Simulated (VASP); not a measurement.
# SrMoO4 (I4/mcm) in VASP: single point with r2SCAN

Aim: the single point of SrMoO4 with r2SCAN.

Program: VASP 6.6.1. These are calculated values, not measurements. Logs are shortened: lines on timing, memory, paths and dates and some standing lists are left out, and cuts for length are marked.

**1. The cell of the first run**

The structure is tetragonal, space group I4/mcm (No. 140). The conventional cell has a = 5.535 Å, b = 5.535 Å, c = 10.655 Å, α = 90.00°, β = 90.00°, γ = 90.00°. Mo (site symmetry mmm) has 4 O at 1.93 Å within 2.6 Å. Within 2.7 Å of O (site symmetry m) lie 1 Mo at 1.93 Å and 2 Sr at 2.44 Å and 1 O at 2.64 Å. Sr (site symmetry 422) has 8 O at 2.44 Å within 3.2 Å.

**2. Single point, r2SCAN**

Input file POSCAR:

```
SrMoO4
1.0
    0.0000000000      5.5352110000      0.0000000000
    5.5352110000      0.0000000000      0.0000000000
    2.7676050000      2.7676050000     -5.3273840000
Mo O Sr
2 8 2
Direct
    0.5000000000      0.0000000000      0.0000000000
    0.0000000000      0.5000000000      0.0000000000
    0.8043000000      0.3043000000      0.7520000000
    0.3043000000      0.4437000000      0.7520000000
    0.4437000000      0.9437000000      0.7520000000
    0.9437000000      0.8043000000      0.7520000000
    0.6957000000      0.5563000000      0.2480000000
    0.1957000000      0.6957000000      0.2480000000
    0.0563000000      0.1957000000      0.2480000000
    0.5563000000      0.0563000000      0.2480000000
    0.2500000000      0.2500000000      0.5000000000
    0.7500000000      0.7500000000      0.5000000000
```

Input file INCAR.step1:

```
SYSTEM = SrMoO4
PREC = Accurate
ENCUT = 520
ISMEAR = 1
SIGMA = 0.0258
LREAL = .FALSE.
LASPH = .TRUE.
NELM = 60
NBANDS = 60
GGA = PE
ALGO = Normal
EDIFF = 1E-4
LWAVE = .TRUE.
LCHARG = .FALSE.
```

Input file INCAR.step2:

```
SYSTEM = SrMoO4
PREC = Accurate
ENCUT = 520
EDIFF = 1E-7
ISMEAR = 1
SIGMA = 0.0258
LREAL = .FALSE.
LASPH = .TRUE.
NELM = 60
ALGO = Normal
ISIF = 2
LWAVE = .FALSE.
LCHARG = .FALSE.
METAGGA = R2SCAN
LMIXTAU = .TRUE.
NBANDS = 60
ISTART = 1
```

Input file KPOINTS:

```
regular mesh
0
G
  5 5 5
  0 0 0
```

Potentials or basis: VASP PAW PBE potentials, release 64 (Mo_sv, O, Sr_sv).

Command:

```console
$ cat potpaw_PBE.64/Mo_sv/POTCAR potpaw_PBE.64/O/POTCAR potpaw_PBE.64/Sr_sv/POTCAR > POTCAR
$ cp INCAR.step1 INCAR
$ mpirun -np 1 vasp_std > vasp.out
$ cp INCAR.step2 INCAR
$ mpirun -np 1 vasp_std > vasp.out
```

OUTCAR:

```text
SYSTEM = SrMoO4
   PREC = Accurate
   ENCUT = 520
   EDIFF = 1E-7
   ISMEAR = 1
   LREAL = .FALSE.
   LASPH = .TRUE.
   NELM = 60
   ISIF = 2
   METAGGA = R2SCAN
   ISTART = 1

 ion  position               nearest neighbor table
   1  0.500  0.000  0.000-   5 1.93  10 1.93   8 1.93   3 1.93  11 3.84  12 3.84  11 3.84  12 3.84
                            11 3.84  12 3.84  11 3.84  12 3.84
   2  0.000  0.500  0.000-   4 1.93   6 1.93   7 1.93   9 1.93  11 3.84  12 3.84  11 3.84  12 3.84
                            12 3.84  11 3.84  12 3.84  11 3.84
   3  0.804  0.304  0.752-   1 1.93  11 2.44  12 2.44
   4  0.304  0.444  0.752-   2 1.93  11 2.44  12 2.44
   5  0.444  0.944  0.752-   1 1.93  11 2.44  12 2.44
   6  0.944  0.804  0.752-   2 1.93  12 2.44  11 2.44
   7  0.696  0.556  0.248-   2 1.93  12 2.44  11 2.44
   8  0.196  0.696  0.248-   1 1.93  11 2.44  12 2.44
   9  0.056  0.196  0.248-   2 1.93  11 2.44  12 2.44
  10  0.556  0.056  0.248-   1 1.93  11 2.44  12 2.44
  11  0.250  0.250  0.500-   4 2.44   9 2.44   5 2.44  10 2.44   3 2.44   8 2.44   7 2.44   6 2.44
                             1 3.84   2 3.84   1 3.84   2 3.84   2 3.84   1 3.84   2 3.84   1 3.84
  12  0.750  0.750  0.500-   6 2.44   7 2.44   5 2.44  10 2.44   8 2.44   3 2.44   9 2.44   4 2.44
                             1 3.84   2 3.84   1 3.84   2 3.84   1 3.84   2 3.84   1 3.84   2 3.84

  LATTYP: Found a body centered tetragonal cell.
 ALAT       =     5.5352110000
 C/A-ratio  =     1.9249072890

  Lattice vectors:

 A1 = (  -2.7676050000,   2.7676060000,   5.3273840000)
 A2 = (   2.7676060000,  -2.7676050000,   5.3273840000)
 A3 = (   2.7676050000,   2.7676050000,  -5.3273840000)

Analysis of symmetry for initial positions (statically):
=====================================================================
 Subroutine PRICEL returns:
 Original cell was already a primitive cell.

 Routine SETGRP: Setting up the symmetry group for a
 body centered tetragonal supercell.

 Subroutine GETGRP returns: Found 16 space group operations
 (whereof  8 operations were pure point group operations)
 out of a pool of 16 trial point group operations.

The static configuration has the point symmetry C_4h.
 The point group associated with its full space group is D_4h.

Analysis of symmetry for dynamics (positions and initial velocities):
=====================================================================
 Subroutine PRICEL returns:
 Original cell was already a primitive cell.

 Routine SETGRP: Setting up the symmetry group for a
 body centered tetragonal supercell.

 Subroutine GETGRP returns: Found 16 space group operations
 (whereof  8 operations were pure point group operations)
 out of a pool of 16 trial point group operations.

The dynamic configuration has the point symmetry C_4h.
 The point group associated with its full space group is D_4h.

 Subroutine INISYM returns: Found 16 space group operations
 (whereof  8 operations are pure point group operations),
 and found     1 'primitive' translations

----------------------------------------------------------------------------------------

                                     Primitive cell

  volume of cell :     163.2234

  direct lattice vectors                    reciprocal lattice vectors
     0.000000000  5.535211000  0.000000000     0.000000000  0.180661586  0.093854678
     5.535211000  0.000000000  0.000000000     0.180661586  0.000000000  0.093854678
     2.767605000  2.767605000 -5.327384000     0.000000000  0.000000000 -0.187709390

  length of vectors
     5.535211000  5.535211000  6.610619877     0.203586123  0.203586123  0.187709390

  position of ions in fractional coordinates (direct lattice)
     0.500000000  0.000000000  0.000000000
     0.000000000  0.500000000  0.000000000
     0.804300000  0.304300000  0.752000000
     0.304300000  0.443700000  0.752000000
     0.443700000  0.943700000  0.752000000
     0.943700000  0.804300000  0.752000000
     0.695700000  0.556300000  0.248000000
     0.195700000  0.695700000  0.248000000
     0.056300000  0.195700000  0.248000000
     0.556300000  0.056300000  0.248000000
     0.250000000  0.250000000  0.500000000
     0.750000000  0.750000000  0.500000000

  ion indices of the primitive-cell ions
   primitive index   ion index
                 1           1
                 2           2
                 3           3
                 4           4
                 5           5
                 6           6
                 7           7
                 8           8
                 9           9
                10          10
                11          11
                12          12

----------------------------------------------------------------------------------------

 KPOINTS: regular mesh

Automatic generation of k-mesh.
 Grid dimensions read from file:
 generate k-points for:    5    5    5

 Generating k-lattice:

  Cartesian coordinates                     Fractional coordinates (reciprocal lattice)
     0.000000000  0.036132317  0.018770936     0.200000000  0.000000000 -0.000000000
     0.036132317  0.000000000  0.018770936     0.000000000  0.200000000 -0.000000000
     0.000000000  0.000000000 -0.037541878     0.000000000  0.000000000  0.200000000

  Length of vectors
     0.040717225  0.040717225  0.037541878

  Shift w.r.t. Gamma in fractional coordinates (k-lattice)
     0.000000000  0.000000000  0.000000000

 Subroutine IBZKPT returns following result:
 ===========================================

 Found     18 irreducible k-points:

 Following reciprocal coordinates:
            Coordinates               Weight
  0.000000  0.000000  0.000000      1.000000
  0.200000  0.000000  0.000000      8.000000
  0.400000  0.000000  0.000000      8.000000
  0.200000  0.200000  0.000000      8.000000
  0.400000  0.200000  0.000000     16.000000
 -0.400000  0.200000 -0.000000     16.000000
[... 10 lines left out ...]
  0.000000  0.000000  0.400000      2.000000
 -0.200000  0.000000  0.400000      4.000000
   k-points           NKPTS =     18   k-points in BZ     NKDIM =     18   number of bands    NBANDS=     60
   number of dos      NEDOS =    301   number of ions     NIONS =     12
   total plane-waves  NPLWV =  88200
   dimension x,y,z NGX =    42 NGY =   42 NGZ =   50
   dimension x,y,z NGXF=    84 NGYF=   84 NGZF=  100
   ions per type =               2   8   2
   NGX,Y,Z   is equivalent  to a cutoff of  12.61, 12.61, 12.57 a.u.
   NGXF,Y,Z  is equivalent  to a cutoff of  25.23, 25.23, 25.15 a.u.
 SYSTEM =  SrMoO4
   PREC   = accura    normal or accurate (medium, high low for compatibility)
   ISTART =      1    job   : 0-new  1-cont  2-samecut
   ICHARG =      0    charge: 1-file 2-atom 10-const
   ISPIN  =      1    spin polarized calculation?
   LNONCOLLINEAR =      F non collinear calculations
   LSORBIT =      F    spin-orbit coupling
   LASPH  =      T    aspherical Exc in radial PAW
   ENCUT  =  520.0 eV  38.22 Ry    6.18 a.u.  10.29 10.29 12.29*2*pi/ulx,y,z
   NELM   =     60;   NELMIN=  2; NELMDL=  0     # of ELM steps
   EDIFF  = 0.1E-06   stopping-criterion for ELM
   LREAL  =      F    real-space projection
   EDIFFG = 0.1E-05   stopping-criterion for IOM
   NSW    =      0    number of steps for IOM
   IBRION =     -1    ionic relax: 0-MD 1-quasi-New 2-CG
   NFREE  =      0    steps in history (QN), initial steepest desc. (CG)
   ISIF   =      2    stress and relaxation
   ISYM   =      2    0-nonsym 1-usesym 2-fastsym
   POTIM  = 0.5000    time-step for ionic-motion
   TEBEG  =    0.0;   TEEND  =   0.0 temperature during run
   PSTRESS=    0.0 pullay stress
   NELECT =      96.0000    total number of electrons
   NUPDOWN=      -1.0000    fix difference up-down
   EMIN   =  10.00;   EMAX   =-10.00  energy-range for DOS
   EFERMI =   0.00;   METHOD = LEGACY
   ISMEAR =     1;   SIGMA  =   0.03  broadening in eV -4-tet -1-fermi 0-gaus
   EFERMI_NEDOS =   21; number of points for ismear=-14 and -15
   IALGO  =     38    algorithm
   IMIX   =      4    mixing-type and parameters
     AMIX     =   0.40;   BMIX     =  1.00
     AMIX_MAG =   1.60;   BMIX_MAG =  1.00
  volume/ion in A,a.u.               =      13.60        91.79
  Fermi-wavevector in a.u.,A,eV,Ry     =   1.371633  2.592010 25.597673  1.881376
  Thomas-Fermi vector in A             =   2.497312
   LORBIT       =      0    0 simple, 1 ext, 2 COOP (PROOUT), +10 PAW based schemes
   METAGGA = R2SCAN    functional components
   LHFCALC =     F    Hartree Fock is set to
   AEXX    =    0.0000 exact exchange contribution
   IVDW    =     0    specifies the selected vdW correction
   LEPSILON=     F    determine dielectric tensor
   LRPA    =     F    only Hartree local field effects (RPA)
 non-spin polarized calculation
 Methfessel and Paxton  Order N= 1 SIGMA  =   0.03
  energy-cutoff  :      520.00
  volume of cell :      163.22
 maximum number of plane-waves:      4419
 NGX is ok and might be reduce to    42
   NGX = 21   NGY = 21   NGZ = 25

 number of electron      95.9999990 magnetization

 Free energy of the ion-electron system (eV)
  ---------------------------------------------------
  ext. energy  EPLUGINS =         0.00000000
  ---------------------------------------------------
  free energy    TOTEN  =      -154.46674137 eV

  energy without entropy =     -154.46706178  energy(sigma->0) =     -154.46684817

 E-fermi :   2.1980     XC(G=0): -11.1570

 val. band max:        2.1855732697   @ k =   0.0000   0.0000   0.4000
 cond. band min:       3.2300213589   @ k =   0.4000   0.4000   0.0000
 fundamental gap:      1.0444480891
 Fermi energy:         2.1980203128

 k-point     1 :       0.0000    0.0000    0.0000
  band No.  band energies     occupation
      1     -62.0102      2.00000
      2     -62.0085      2.00000
      3     -35.3432      2.00000
      4     -35.3432      2.00000
      5     -35.2143      2.00000
      6     -35.2086      2.00000
[... 1123 lines left out ...]
     59      10.5321      0.00000
     60      11.1563      0.00000

------------------------ aborting loop because EDIFF is reached ----------------------------------------

  FORCE on cell =-STRESS in cart. coord.  units (eV):
  Direction    XX          YY          ZZ          XY          YZ          ZX
  --------------------------------------------------------------------------------------
  -------------------------------------------------------------------------------------
  Total       -7.3920878     -7.3920878     -9.3591739     -0.0000000     -0.0000009     -0.0000009
  in kB      -72.5596759    -72.5596759    -91.8683123     -0.0000000     -0.0000086     -0.0000086
  external PRESSURE =     -78.9958880 kB  Pullay stress =       0.0000000 kB

 VOLUME and BASIS-vectors are now :
 -----------------------------------------------------------------------------
  energy-cutoff  :      520.00
  volume of cell :      163.22
      direct lattice vectors                 reciprocal lattice vectors
     0.000000000  5.535211000  0.000000000     0.000000000  0.180661586  0.093854678
     5.535211000  0.000000000  0.000000000     0.180661586  0.000000000  0.093854678
     2.767605000  2.767605000 -5.327384000     0.000000000  0.000000000 -0.187709390

 POSITION                                       TOTAL-FORCE (eV/Angst)
 -----------------------------------------------------------------------------------
      0.00000      2.76761      0.00000        -0.000000     -0.000000      0.000000
      2.76761      0.00000      0.00000        -0.000000     -0.000000      0.000000
      3.76560      6.53321     -4.00619        -1.266968     -1.266968     -2.616036
      4.53721      3.76560     -4.00619         1.266968     -1.266968     -2.616036
      7.30482      4.53721     -4.00619         1.266968      1.266968     -2.616036
      6.53321      7.30482     -4.00619        -1.266968      1.266968     -2.616036
      3.76560      4.53721     -1.32119        -1.266968      1.266968      2.616036
      4.53721      1.76961     -1.32119         1.266968      1.266968      2.616036
      1.76961      0.99800     -1.32119         1.266968     -1.266968      2.616036
      0.99800      3.76560     -1.32119        -1.266968     -1.266968      2.616036
      2.76761      2.76761     -2.66369        -0.000000     -0.000000      0.000000
      5.53521      5.53521     -2.66369        -0.000000     -0.000000      0.000000
 -----------------------------------------------------------------------------------
    total drift:                                0.000000     -0.000000      0.000000

  FREE ENERGIE OF THE ION-ELECTRON SYSTEM (eV)
  ---------------------------------------------------
  free  energy   TOTEN  =      -154.4667413673 eV

  energy  without entropy=     -154.4670617791  energy(sigma->0) =     -154.46684817
```

It took 11 min on 1 thread of Intel Xeon Platinum 8488C (Sapphire Rapids), shared host; peak memory 0.41 GiB.

Results:

- Free energy: -154.4667 eV
- Pressure: -7.9 GPa
- Largest force: 3.171 eV/Å
- Band gap on the k mesh: 1.04 eV (least direct gap 1.08 eV)

Forces on the atoms (eV/Å):
```
Mo   0.000  0.000  0.000
Mo   0.000  0.000  0.000
O   -1.267 -1.267 -2.616
O    1.267 -1.267 -2.616
O    1.267  1.267 -2.616
O   -1.267  1.267 -2.616
O   -1.267  1.267  2.616
O    1.267  1.267  2.616
O    1.267 -1.267  2.616
O   -1.267 -1.267  2.616
Sr   0.000  0.000  0.000
Sr   0.000  0.000  0.000
```

Stress tensor (GPa, compression positive):
```
-7.26  0.00  0.00
 0.00 -7.26  0.00
 0.00  0.00 -9.19
```

Caveat: the cell stands under tension; the PAW data sets were made with another functional, which shifts forces and pressure a little. A k mesh can miss the band edges.
